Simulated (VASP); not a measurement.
# YSi2 in VASP: further runs

YSi2 is run at these levels: PBEsol; tasks: single point.

All numbers are computed with VASP 6.6.1; they aren't measurements. Logs are shortened: lines on timing, memory, paths and dates and some standing lists are left out, and cuts for length are marked.

**1. The cell of the first run**

Symmetry: P6/mmm, No. 191, hexagonal system. Conventional cell: a = 4.116 Å, b = 4.116 Å, c = 3.958 Å, α = 90.00°, β = 90.00°, γ = 120.00°. Y (site symmetry 6/mmm) has 12 Si at 3.09 Å and 8 Y at 3.96 to 4.12 Å within 4.2 Å. Within 3.1 Å of Si (site symmetry -6m2) lie 3 Si at 2.38 Å and 6 Y at 3.09 Å.

**2. Single point, PBEsol (19.36 Å³/atom)**

INCAR

```
PREC = Accurate ; ENCUT = 520
EDIFF = 1E-7 ; ISMEAR = 0
SIGMA = 0.05 ; LREAL = False
LASPH = True ; NELM = 80
ALGO = Normal ; ISIF = 2
LWAVE = False ; LCHARG = False
GGA = PS ; NBANDS = 16
```

KPOINTS

```
Automatic mesh
0
Gamma
  10 10 8
```

POSCAR

```
YSi2
1.0
    4.1162790955      0.0000000000      0.0000000000
   -2.0581395477      3.5648022657      0.0000000000
    0.0000000000      0.0000000000      3.9581975003
Y Si
1 2
Direct
    0.0000000000      0.0000000000      0.0000000000
    0.3333333333      0.6666666667      0.5000000000
    0.6666666667      0.3333333333      0.5000000000
```

Potentials or basis: VASP PAW PBE potentials, release 64 (Y_sv, Si).

Command:

```
cat potpaw_PBE.64/Y_sv/POTCAR potpaw_PBE.64/Si/POTCAR > POTCAR
mpirun -np 1 vasp_std > vasp.out
```

OUTCAR:

```text
PREC = Accurate
   ENCUT = 520
   EDIFF = 1E-7
   ISMEAR = 0
   LREAL = False
   LASPH = True
   NELM = 80
   ISIF = 2
   GGA = PS

 ion  position               nearest neighbor table
   1  0.000  0.000  0.000-   2 3.09   3 3.09   2 3.09   3 3.09   2 3.09   2 3.09   3 3.09   3 3.09
                             3 3.09   3 3.09   2 3.09   2 3.09
   2  0.333  0.667  0.500-   3 2.38   3 2.38   3 2.38   1 3.09   1 3.09   1 3.09   1 3.09   1 3.09
                             1 3.09
   3  0.667  0.333  0.500-   2 2.38   2 2.38   2 2.38   1 3.09   1 3.09   1 3.09   1 3.09   1 3.09
                             1 3.09

  LATTYP: Found a hexagonal cell.
 ALAT       =     4.1162790955
 C/A-ratio  =     0.9615959969

  Lattice vectors:

 A1 = (   4.1162790955,   0.0000000000,   0.0000000000)
 A2 = (  -2.0581395477,   3.5648022657,   0.0000000000)
 A3 = (   0.0000000000,   0.0000000000,   3.9581975003)

Analysis of symmetry for initial positions (statically):
=====================================================================
 Subroutine PRICEL returns:
 Original cell was already a primitive cell.

 Routine SETGRP: Setting up the symmetry group for a
 hexagonal supercell.

 Subroutine GETGRP returns: Found 24 space group operations
 (whereof 24 operations were pure point group operations)
 out of a pool of 24 trial point group operations.

The static configuration has the point symmetry D_6h.

Analysis of symmetry for dynamics (positions and initial velocities):
=====================================================================
 Subroutine PRICEL returns:
 Original cell was already a primitive cell.

 Routine SETGRP: Setting up the symmetry group for a
 hexagonal supercell.

 Subroutine GETGRP returns: Found 24 space group operations
 (whereof 24 operations were pure point group operations)
 out of a pool of 24 trial point group operations.

The dynamic configuration has the point symmetry D_6h.

 Subroutine INISYM returns: Found 24 space group operations
 (whereof 24 operations are pure point group operations),
 and found     1 'primitive' translations

----------------------------------------------------------------------------------------

                                     Primitive cell

  volume of cell :      58.0815

  direct lattice vectors                    reciprocal lattice vectors
     4.116279096  0.000000000  0.000000000     0.242937852  0.140260234  0.000000000
    -2.058139548  3.564802266  0.000000000     0.000000000  0.280520468  0.000000000
     0.000000000  0.000000000  3.958197500     0.000000000  0.000000000  0.252640248

  length of vectors
     4.116279096  4.116279095  3.958197500     0.280520468  0.280520468  0.252640248

  position of ions in fractional coordinates (direct lattice)
     0.000000000  0.000000000  0.000000000
     0.333333333  0.666666667  0.500000000
     0.666666667  0.333333333  0.500000000

  ion indices of the primitive-cell ions
   primitive index   ion index
                 1           1
                 2           2
                 3           3

----------------------------------------------------------------------------------------

 KPOINTS: Automatic mesh

Automatic generation of k-mesh.
 Grid dimensions read from file:
 generate k-points for:   10   10    8

 Generating k-lattice:

  Cartesian coordinates                     Fractional coordinates (reciprocal lattice)
     0.024293785  0.014026023  0.000000000     0.100000000  0.000000000  0.000000000
     0.000000000  0.028052047  0.000000000     0.000000000  0.100000000  0.000000000
     0.000000000  0.000000000  0.031580031     0.000000000  0.000000000  0.125000000

  Length of vectors
     0.028052047  0.028052047  0.031580031

  Shift w.r.t. Gamma in fractional coordinates (k-lattice)
     0.000000000  0.000000000  0.000000000

 Subroutine IBZKPT returns following result:
 ===========================================

 Found     70 irreducible k-points:

 Following reciprocal coordinates:
            Coordinates               Weight
  0.000000  0.000000  0.000000      1.000000
  0.100000  0.000000  0.000000      6.000000
  0.200000  0.000000  0.000000      6.000000
  0.300000  0.000000  0.000000      6.000000
  0.400000  0.000000  0.000000      6.000000
  0.500000 -0.000000  0.000000      3.000000
[... 16 lines left out ...]
  0.300000  0.100000  0.125000     24.000000
  0.400000  0.100000  0.125000     24.000000
 [... further k-points ...]
   k-points           NKPTS =     70   k-points in BZ     NKDIM =     70   number of bands    NBANDS=     16
   number of dos      NEDOS =    301   number of ions     NIONS =      3
   total plane-waves  NPLWV =  30720
   dimension x,y,z NGX =    32 NGY =   32 NGZ =   30
   dimension x,y,z NGXF=    64 NGYF=   64 NGZF=   60
   ions per type =               1   2
   NGX,Y,Z   is equivalent  to a cutoff of  12.92, 12.92, 12.60 a.u.
   NGXF,Y,Z  is equivalent  to a cutoff of  25.85, 25.85, 25.20 a.u.
 SYSTEM =  unknown system
   PREC   = accura    normal or accurate (medium, high low for compatibility)
   ISTART =      0    job   : 0-new  1-cont  2-samecut
   ICHARG =      2    charge: 1-file 2-atom 10-const
   ISPIN  =      1    spin polarized calculation?
   LNONCOLLINEAR =      F non collinear calculations
   LSORBIT =      F    spin-orbit coupling
   LASPH  =      T    aspherical Exc in radial PAW
   ENCUT  =  520.0 eV  38.22 Ry    6.18 a.u.   7.65  7.65  7.36*2*pi/ulx,y,z
   NELM   =     80;   NELMIN=  2; NELMDL= -5     # of ELM steps
   EDIFF  = 0.1E-06   stopping-criterion for ELM
   LREAL  =      F    real-space projection
   EDIFFG = 0.1E-05   stopping-criterion for IOM
   NSW    =      0    number of steps for IOM
   IBRION =     -1    ionic relax: 0-MD 1-quasi-New 2-CG
   NFREE  =      0    steps in history (QN), initial steepest desc. (CG)
   ISIF   =      2    stress and relaxation
   ISYM   =      2    0-nonsym 1-usesym 2-fastsym
   POTIM  = 0.5000    time-step for ionic-motion
   TEBEG  =    0.0;   TEEND  =   0.0 temperature during run
   PSTRESS=    0.0 pullay stress
   NELECT =      19.0000    total number of electrons
   NUPDOWN=      -1.0000    fix difference up-down
   EMIN   =  10.00;   EMAX   =-10.00  energy-range for DOS
   EFERMI =   0.00;   METHOD = LEGACY
   ISMEAR =     0;   SIGMA  =   0.05  broadening in eV -4-tet -1-fermi 0-gaus
   EFERMI_NEDOS =   21; number of points for ismear=-14 and -15
   IALGO  =     38    algorithm
   IMIX   =      4    mixing-type and parameters
     AMIX     =   0.40;   BMIX     =  1.00
     AMIX_MAG =   1.60;   BMIX_MAG =  1.00
  volume/ion in A,a.u.               =      19.36       130.65
  Fermi-wavevector in a.u.,A,eV,Ry     =   1.128011  2.131632 17.312183  1.272410
  Thomas-Fermi vector in A             =   2.264700
   LORBIT       =      0    0 simple, 1 ext, 2 COOP (PROOUT), +10 PAW based schemes
   GGA     = PS    functional components
   LHFCALC =     F    Hartree Fock is set to
   AEXX    =    0.0000 exact exchange contribution
   IVDW    =     0    specifies the selected vdW correction
   LEPSILON=     F    determine dielectric tensor
   LRPA    =     F    only Hartree local field effects (RPA)
 non-spin polarized calculation
 Gauss-broadening in eV      SIGMA  =   0.05
  energy-cutoff  :      520.00
  volume of cell :       58.08
 maximum number of plane-waves:      1582
 NGX is ok and might be reduce to    32
   NGX = 15   NGY = 15   NGZ = 15

 number of electron      19.0000000 magnetization

 Free energy of the ion-electron system (eV)
  ---------------------------------------------------
  ext. energy  EPLUGINS =         0.00000000
  ---------------------------------------------------
  free energy    TOTEN  =       -20.14206720 eV

  energy without entropy =      -20.13919119  energy(sigma->0) =      -20.14062919

 E-fermi :   6.8092     XC(G=0): -10.6033

 val. band max:        6.7969113307   @ k =   0.4000   0.1000   0.1250
 cond. band min:       6.8103566577   @ k =   0.5000  -0.0000   0.1250
 fundamental gap:      0.0134453270
 Fermi energy:         6.8091912430

 k-point     1 :       0.0000    0.0000    0.0000
  band No.  band energies     occupation
      1     -35.7677      2.00000
      2     -15.7829      2.00000
      3     -15.7829      2.00000
      4     -15.7757      2.00000
      5      -5.1110      2.00000
      6       3.4584      2.00000
[... 8 lines left out ...]
     15      10.5796      0.00000
     16      10.6785      0.00000

 k-point     2 :       0.1000    0.0000    0.0000
  band No.  band energies     occupation
      1     -35.7669      2.00000
      2     -15.7983      2.00000
      3     -15.7863      2.00000
      4     -15.7735      2.00000
      5      -4.9884      2.00000
      6       2.6280      2.00000
[... 8 lines left out ...]
     15      10.5086      0.00000
     16      10.8131      0.00000

 k-point     3 :       0.2000    0.0000    0.0000
  band No.  band energies     occupation
      1     -35.7648      2.00000
      2     -15.8382      2.00000
      3     -15.7951      2.00000
      4     -15.7679      2.00000
      5      -4.6291      2.00000
      6       1.3285      2.00000
[... 8 lines left out ...]
     15      10.2739      0.00000
     16      11.3460      0.00000

 k-point     4 :       0.3000    0.0000    0.0000
  band No.  band energies     occupation
      1     -35.7623      2.00000
      2     -15.8866      2.00000
      3     -15.8059      2.00000
      4     -15.7608      2.00000
      5      -4.0587      2.00000
      6       0.0629      2.00000
[... 8 lines left out ...]
     15      10.4155      0.00000
     16      12.0057      0.00000
[... 324 lines left out ...]
 k-point    22 :       0.2000    0.1000    0.1250
  band No.  band energies     occupation
      1     -35.7621      2.00000
      2     -15.8625      2.00000
      3     -15.8033      2.00000
      4     -15.7878      2.00000
      5      -4.1927      2.00000
      6       0.6503      2.00000
[... 8 lines left out ...]
     15      10.4668      0.00000
     16      11.0618      0.00000

 k-point    23 :       0.3000    0.1000    0.1250
  band No.  band energies     occupation
      1     -35.7598      2.00000
      2     -15.9021      2.00000
      3     -15.8158      2.00000
      4     -15.7804      2.00000
      5      -3.5693      2.00000
      6      -0.4810      2.00000
[... 8 lines left out ...]
     15      11.0903      0.00000
     16      11.9931      0.00000

 k-point    24 :       0.4000    0.1000    0.1250
  band No.  band energies     occupation
      1     -35.7584      2.00000
      2     -15.9262      2.00000
      3     -15.8235      2.00000
      4     -15.7758      2.00000
      5      -2.8757      2.00000
      6      -1.4355      2.00000
[... 8 lines left out ...]
     15      11.1264      0.00000
     16      12.6634      0.00000

 [... further k-points ...]

------------------------ aborting loop because EDIFF is reached ----------------------------------------

  FORCE on cell =-STRESS in cart. coord.  units (eV):
  Direction    XX          YY          ZZ          XY          YZ          ZX
  --------------------------------------------------------------------------------------
  -------------------------------------------------------------------------------------
  Total       -1.1797939     -1.1797939     -1.1953518     -0.0000000     -0.0000000      0.0000000
  in kB      -32.5446067    -32.5446067    -32.9737690     -0.0000000     -0.0000000      0.0000000
  external PRESSURE =     -32.6876608 kB  Pullay stress =       0.0000000 kB

 VOLUME and BASIS-vectors are now :
 -----------------------------------------------------------------------------
  energy-cutoff  :      520.00
  volume of cell :       58.08
      direct lattice vectors                 reciprocal lattice vectors
     4.116279096  0.000000000  0.000000000     0.242937852  0.140260234  0.000000000
    -2.058139548  3.564802266  0.000000000     0.000000000  0.280520468  0.000000000
     0.000000000  0.000000000  3.958197500     0.000000000  0.000000000  0.252640248

 POSITION                                       TOTAL-FORCE (eV/Angst)
 -----------------------------------------------------------------------------------
      0.00000      0.00000      0.00000         0.000000      0.000000      0.000000
     -0.00000      2.37653      1.97910        -0.000000      0.000000      0.000000
      2.05814      1.18827      1.97910         0.000000      0.000000      0.000000
 -----------------------------------------------------------------------------------
    total drift:                                0.000000     -0.000000      0.000000

  FREE ENERGIE OF THE ION-ELECTRON SYSTEM (eV)
  ---------------------------------------------------
  free  energy   TOTEN  =       -20.1420672021 eV

  energy  without entropy=      -20.1391911855  energy(sigma->0) =      -20.14062919
```

Run time: 26 s. Hardware: 1 thread of Intel Xeon 6975P-C (Granite Rapids), shared host; peak memory 0.23 GiB.

Results:

```
Free energy            : -20.1421 eV
Pressure               : -3.3 GPa
Band gap on the k mesh : zero (an odd number of electrons rules out a gap without spin polarisation)
```

Caveat: the cell stands under tension; the PAW data sets were made with another functional, which shifts forces and pressure a little; an odd number of electrons without spin polarisation forces a metal; a magnetic or distorted state may lie lower.

[end of part 1 of 2]
